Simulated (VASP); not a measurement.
OSZICAR of a VASP run on EuO (rock salt):

OSZICAR:
```
       N       E                     dE             d eps       ncg     rms          rms(c)
DAV:   1     0.906886100230E+02    0.90689E+02   -0.64359E+03   694   0.123E+03
DAV:   2    -0.223875404894E+01   -0.92927E+02   -0.84870E+02   899   0.314E+02
DAV:   3    -0.115819418728E+02   -0.93432E+01   -0.92025E+01  1006   0.995E+01
DAV:   4    -0.117222803592E+02   -0.14034E+00   -0.14011E+00  1006   0.108E+01
DAV:   5    -0.117232306651E+02   -0.95031E-03   -0.94992E-03   962   0.712E-01    0.168E+01
DAV:   6    -0.963041968516E+01    0.20928E+01   -0.14541E+01  1017   0.317E+01    0.172E+01
DAV:   7    -0.952835560628E+01    0.10206E+00   -0.56953E-01   991   0.724E+00    0.103E+01
DAV:   8    -0.952885392496E+01   -0.49832E-03   -0.95992E-02   972   0.401E+00    0.552E-01
DAV:   9    -0.952851378961E+01    0.34014E-03   -0.23058E-03   843   0.463E-01    0.153E-01
DAV:  10    -0.952878663264E+01   -0.27284E-03   -0.62406E-04   948   0.306E-01    0.928E-02
DAV:  11    -0.952878149332E+01    0.51393E-05   -0.39308E-05  1017   0.707E-02    0.206E-02
DAV:  12    -0.952878445979E+01   -0.29665E-05   -0.37507E-06   698   0.190E-02    0.123E-03
DAV:  13    -0.952878453538E+01   -0.75587E-07   -0.58090E-08   442   0.323E-03
   1 F= -.95287845E+01 E0= -.95287845E+01  d E =-.952878E+01
```

**Question.** Which electronic solver shows in the log?

**Answer.** It is blocked Davidson (ALGO = Normal, or the opening steps of other solvers). The INCAR had ALGO = Normal.

**Question.** Can the final energy be trusted as converged?

**Answer.** The run converged. It stopped with EDIFF = 1E-6, NELM = 100, NSW = 60 and EDIFFG = -0.01 after 1 ionic step (optB88-vdW, plane waves, VASP's PBE PAW potentials (set 64)). The 4f electrons are frozen in the core of the lanthanide potential, so 4f levels, which can set the real gap, and their magnetism are missing.

The compound is EuO in the rock salt structure. It was relaxed first, which changed the volume by -10 %. The start is the result of an earlier pass.
